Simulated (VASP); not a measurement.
Data:

```yaml
crystal:
  lattice:
    - [5.64174, 0.00000, 0.00000]
    - [0.00000, 5.64174, 0.00000]
    - [0.00000, 0.00000, 5.64174]
  atoms:
    - { symbol: Ru, position: [0.00000, 0.50000, 0.50000] }
    - { symbol: Ru, position: [0.50000, 0.00000, 0.50000] }
    - { symbol: Ru, position: [0.00000, 0.00000, 0.00000] }
    - { symbol: Ru, position: [0.50000, 0.50000, 0.00000] }
    - { symbol: S, position: [0.61300, 0.88700, 0.11300] }
    - { symbol: S, position: [0.11300, 0.61300, 0.88700] }
    - { symbol: S, position: [0.61300, 0.61300, 0.61300] }
    - { symbol: S, position: [0.38700, 0.38700, 0.38700] }
    - { symbol: S, position: [0.88700, 0.11300, 0.61300] }
    - { symbol: S, position: [0.88700, 0.38700, 0.11300] }
    - { symbol: S, position: [0.11300, 0.88700, 0.38700] }
    - { symbol: S, position: [0.38700, 0.11300, 0.88700] }
```

Calculation: PBE GGA, VASP's PBE PAW potentials (set 64) (plane waves; VASP). Settings: 400 eV cut-off, 5×5×5 Γ-centred mesh, tetrahedra with Blöchl corrections, potentials Ru_pv S.

Tabulate the total density of states (states/eV per cell) against energy (eV; zero at the valence-band maximum or, without a gap, the Fermi level).

```csv
E (eV),DOS (states/eV)
-9.92,0.00
-9.71,0.00
-9.61,0.00
-9.40,0.00
-9.18,0.00
-9.08,0.00
-8.87,0.00
-8.66,0.00
-8.55,0.00
-8.34,0.00
-8.13,0.00
-7.92,0.00
-7.82,0.00
-7.60,0.00
-7.39,0.00
-7.29,0.00
-7.08,0.00
-6.87,0.00
-6.76,8.42
-6.55,11.9
-6.34,8.66
-6.24,5.39
-6.02,2.53
-5.81,7.15
-5.71,10.9
-5.50,5.98
-5.29,10.1
-5.18,9.70
-4.97,4.77
-4.76,5.82
-4.55,14.4
-4.44,12.8
-4.23,8.10
-4.02,9.07
-3.92,6.68
-3.71,5.12
-3.50,9.10
-3.39,10.5
-3.18,7.23
-2.97,7.48
-2.86,8.40
-2.65,6.60
-2.44,10.4
-2.34,5.28
-2.13,3.39
-1.92,6.25
-1.81,0.07
-1.60,0.02
-1.39,6.00
-1.28,15.8
-1.07,20.7
-0.86,16.9
-0.65,18.1
-0.55,16.2
-0.34,15.4
-0.13,18.6
-0.02,6.35
0.19,0.00
0.40,0.00
0.51,0.00
0.72,0.01
0.93,0.10
1.03,0.17
1.24,0.46
1.45,0.77
1.56,1.05
1.77,3.05
1.98,4.40
2.09,7.35
2.30,12.0
2.51,12.0
2.72,8.46
2.82,16.7
3.03,13.7
3.24,3.11
3.35,9.11
3.56,6.32
3.77,5.82
3.88,3.23
4.09,1.58
```
Within 2 eV below the valence-band maximum the largest weight inside VASP's projection spheres is Ru d.

The compound is RuS2 in the pyrite structure. It was relaxed first.
